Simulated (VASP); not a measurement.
Computed with LDA (Ceperley-Alder, Perdew-Zunger), VASP's LDA PAW potentials (set 64) (plane waves; VASP 6.6.1).

VASP input:

### KPOINTS
```
Automatic mesh
0
Gamma
13 13 13
0 0 0
```

**INCAR**
```
# general
SYSTEM =Cr
PREC   =Accurate
ENCUT  =520
LREAL  =.FALSE.   # projection in real space or not
LASPH  =.TRUE.   # aspherical one-centre terms

# electronic loop
EDIFF  =1E-7
NELM   =100   # most electronic steps
ALGO   =Normal   # blocked Davidson
LMAXMIX=4

# smearing
ISMEAR =1
SIGMA  =0.1   # width (eV)

# ions
ISIF   =2   # forces and stress, cell fixed

# output
LWAVE  =.FALSE.
LCHARG =.FALSE.
```

### POSCAR
```
Cr
2.8165630
  1.0000001309   0.0000000000   0.0000000000
  0.0000000000   1.0000001309   0.0000000000
  0.0000000000   0.0000000000   1.0000001309
Cr
2
Cart
  0.0000000000   0.0000000000   0.0000000000
  0.5000000655   0.5000000655   0.5000000655
```

POTCAR, in this order: Cr_pv (LDA.64 set). Program: vasp_std.

The resulting files:

**OUTCAR**
```
 ion  position               nearest neighbor table
   1  0.000  0.000  0.000-   2 2.44   2 2.44   2 2.44   2 2.44   2 2.44   2 2.44   2 2.44   2 2.44
  LATTYP: Found a simple cubic cell.
 ALAT       =     2.8165633688
 Subroutine PRICEL returns following result:
  LATTYP: Found a body centered cubic cell.
 ALAT       =     2.8165633688
 Subroutine GETGRP returns: Found 48 space group operations
The static configuration has the point symmetry O_h .
The dynamic configuration has the point symmetry O_h .
 Subroutine INISYM returns: Found 48 space group operations
 Subroutine IBZKPT returns following result:
 Found     84 irreducible k-points:

 Following reciprocal coordinates:
            Coordinates               Weight
  0.000000  0.000000  0.000000      1.000000
  0.076923  0.000000  0.000000      6.000000
  0.153846  0.000000  0.000000      6.000000
  0.230769  0.000000  0.000000      6.000000
  0.307692  0.000000  0.000000      6.000000
  0.384615  0.000000  0.000000      6.000000
  0.461538  0.000000  0.000000      6.000000
  0.076923  0.076923  0.000000     12.000000
  0.153846  0.076923  0.000000     24.000000
  0.230769  0.076923  0.000000     24.000000
  0.307692  0.076923  0.000000     24.000000
  0.384615  0.076923  0.000000     24.000000
  0.461538  0.076923  0.000000     24.000000
  0.153846  0.153846  0.000000     12.000000
  0.230769  0.153846  0.000000     24.000000
  0.307692  0.153846  0.000000     24.000000
  0.384615  0.153846  0.000000     24.000000
  0.461538  0.153846  0.000000     24.000000
  0.230769  0.230769  0.000000     12.000000
  0.307692  0.230769  0.000000     24.000000
  0.384615  0.230769  0.000000     24.000000
  0.461538  0.230769  0.000000     24.000000
  0.307692  0.307692  0.000000     12.000000
  0.384615  0.307692  0.000000     24.000000
...
```

OSZICAR:
```
       N       E                     dE             d eps       ncg     rms          rms(c)
DAV:   1     0.228220522433E+03    0.22822E+03   -0.14366E+04  2688   0.186E+03
DAV:   2    -0.163365597161E+02   -0.24456E+03   -0.24261E+03  2808   0.501E+02
DAV:   3    -0.245469007226E+02   -0.82103E+01   -0.81755E+01  3544   0.105E+02
DAV:   4    -0.246740228570E+02   -0.12712E+00   -0.12708E+00  3384   0.125E+01
DAV:   5    -0.246759452533E+02   -0.19224E-02   -0.19224E-02  3672   0.119E+00    0.164E+01
DAV:   6    -0.213180136984E+02    0.33579E+01   -0.19481E+01  2816   0.535E+01    0.212E+00
DAV:   7    -0.212684705546E+02    0.49543E-01   -0.18616E-01  2888   0.542E+00    0.122E+00
DAV:   8    -0.212381660281E+02    0.30305E-01   -0.27058E-02  3464   0.238E+00    0.136E-01
DAV:   9    -0.212380815766E+02    0.84452E-04   -0.28354E-03  3064   0.631E-01    0.874E-02
DAV:  10    -0.212380911477E+02   -0.95711E-05   -0.11451E-04  4216   0.849E-02    0.529E-02
DAV:  11    -0.212380687465E+02    0.22401E-04   -0.10270E-04  2800   0.129E-01    0.908E-03
DAV:  12    -0.212380702950E+02   -0.15486E-05   -0.31553E-06  3144   0.191E-02    0.695E-03
DAV:  13    -0.212380703048E+02   -0.97566E-08   -0.72535E-08  1712   0.309E-03
   1 F= -.21238070E+02 E0= -.21238176E+02  d E =0.318178E-03
```

### OUTCAR
```
------------------------ aborting loop because EDIFF is reached ----------------------------------------
  FORCE on cell =-STRESS in cart. coord.  units (eV):
  Direction    XX          YY          ZZ          XY          YZ          ZX
  --------------------------------------------------------------------------------------
  Total       -1.1589301     -1.1589301     -1.1589301     -0.0000000      0.0000000     -0.0000000
  in kB      -83.1015704    -83.1015704    -83.1015704     -0.0000000      0.0000000     -0.0000000
  external PRESSURE =     -83.1015704 kB  Pullay stress =       0.0000000 kB
  volume of cell :       22.34
      direct lattice vectors                 reciprocal lattice vectors
     2.816563369  0.000000000  0.000000000     0.355042607  0.000000000  0.000000000
     0.000000000  2.816563369  0.000000000     0.000000000  0.355042607  0.000000000
     0.000000000  0.000000000  2.816563369     0.000000000  0.000000000  0.355042607
 POSITION                                       TOTAL-FORCE (eV/Angst)
 -----------------------------------------------------------------------------------
      0.00000      0.00000      0.00000        -0.000000     -0.000000     -0.000000
      1.40828      1.40828      1.40828         0.000000      0.000000      0.000000
 -----------------------------------------------------------------------------------
    total drift:                                0.000000      0.000000     -0.000000
  FREE ENERGIE OF THE ION-ELECTRON SYSTEM (eV)
  ---------------------------------------------------
  free  energy   TOTEN  =       -21.2380703048 eV

  energy  without entropy=      -21.2383884827  energy(sigma->0) =      -21.23817636
```
(Selected blocks of OUTCAR.)

The solid is non-magnetic bcc Cr in the two-atom cubic cell, which could hold antiferromagnetic order but doesn't here. This cell is one point of a volume scan, at 1.03 of the reference volume. The run is not spin-polarised, so no magnetic state was tried.
